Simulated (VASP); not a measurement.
VASP runs on PtAs$_{2}$ (space group Pa-3) share one base input (PBE GGA, plane waves, VASP's PBE PAW potentials (set 64)) and change the settings named in each case.

File KPOINTS:
```
Automatic
0
G
  5 5 5
```

### INCAR
```
! general
SYSTEM =PtAs2
PREC   =Accurate
ENCUT  =300   ! plane-wave cut-off (eV)
LREAL  =.FALSE.
LASPH  =.TRUE.   ! aspherical one-centre terms

! electronic loop
EDIFF  =1E-6   ! SCF stop (eV)
NELM   =100
ALGO   =Normal   ! blocked Davidson
LMAXMIX=6

! smearing
ISMEAR =-1
SIGMA  =0.01

! functional
GGA    =PE

! ions
ISIF   =2   ! forces and stress, cell fixed

! output
LWAVE  =.FALSE.
LCHARG =.FALSE.
```

**POSCAR**
```
PtAs2
5.9688060
  1.0000000000   0.0000000000   0.0000000000
  0.0000000000   1.0000000000   0.0000000000
  0.0000000000   0.0000000000   1.0000000000
As Pt
8 4
Cartesian
  0.6170000000   0.8830000000   0.1170000000
  0.1170000000   0.6170000000   0.8830000000
  0.6170000000   0.6170000000   0.6170000000
  0.3830000000   0.3830000000   0.3830000000
  0.8830000000   0.1170000000   0.6170000000
  0.8830000000   0.3830000000   0.1170000000
  0.1170000000   0.8830000000   0.3830000000
  0.3830000000   0.1170000000   0.8830000000
  0.0000000000   0.5000000000   0.5000000000
  0.5000000000   0.0000000000   0.5000000000
  0.0000000000   0.0000000000   0.0000000000
  0.5000000000   0.5000000000   0.0000000000
```

POTCAR, in this order: As Pt (PBE.64 set). Program: vasp_std.

```json
[
 {"change": "base run", "E(σ→0) (eV/atom)": "-5.6512", "pressure (GPa)": "6.66"},
 {"change": "ENCUT = 270", "E(σ→0) (eV/atom)": "-5.6528", "pressure (GPa)": "6.81"},
 {"change": "ISYM = 0", "E(σ→0) (eV/atom)": "-5.6512", "pressure (GPa)": "6.67"},
 {"change": "KPOINTS 3×3×3 Γ-centred mesh shifted by (0.5, 0.5, 0.5)", "E(σ→0) (eV/atom)": "-5.6572", "pressure (GPa)": "6.54"},
 {"change": "EDIFF = 1E-01", "E(σ→0) (eV/atom)": "-5.6525", "pressure (GPa)": "2.71"},
 {"change": "NBANDS = 72", "E(σ→0) (eV/atom)": "-5.6512", "pressure (GPa)": "6.67"}
]
```

With EDIFF = 1E-01 the electronic loop stops before the density has settled. The energy stays close to that of the base run, but the pressure of 2.71 GPa, against 6.66 GPa in the base run, is an artefact of the early stop and not a property of the crystal.

Energies of different potentials or functionals have different zeros.  Unless said otherwise, spin-orbit coupling is left out, though it shifts the bands of the heavy elements here.

Left out are runs that ran out of time, are held back, or changed the cell or the kind of run, fixed moments of cells without a moment, rows past the twelfth, gaps on odd meshes, pressures of charged cells and columns that move by less than the noise.

The structure is a typed PtAs2 crystal. The cell was not relaxed at this level, its lattice was scaled by up to 2.5 %.
